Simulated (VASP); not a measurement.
Elastic constants (GPa) of a crystal from LDA (Ceperley-Alder, Perdew-Zunger), VASP's LDA PAW potentials (set 64) in VASP 6.6.1:

|  | xx | yy | zz | yz | xz | xy |
|---|---|---|---|---|---|---|
| xx | 182.2 | 34.0 | -0.1 | 0.0 | 0.0 | 0.0 |
| yy | 34.0 | 182.2 | -0.1 | 0.0 | 0.0 | 0.0 |
| zz | -0.1 | -0.1 | 0.0 | 0.0 | 0.0 | 0.0 |
| yz | 0.0 | 0.0 | 0.0 | 0.1 | 0.0 | 0.0 |
| xz | 0.0 | 0.0 | 0.0 | 0.0 | 0.1 | 0.0 |
| xy | 0.0 | 0.0 | 0.0 | 0.0 | 0.0 | 74.1 |

The cell holds a wide vacuum, so values per volume refer to the whole cell.

Q: Is the crystal mechanically stable against strains in the xy plane?

A: Yes. The xx constant exceeds the size of the xx–yy one, and the xy shear constant is positive, so every small in-plane strain raises the energy. The near-zero constants that involve z come from the vacuum and are no sign of an instability. The cell is C.

The cell is a single flat sheet of carbon (graphene) with vacuum.
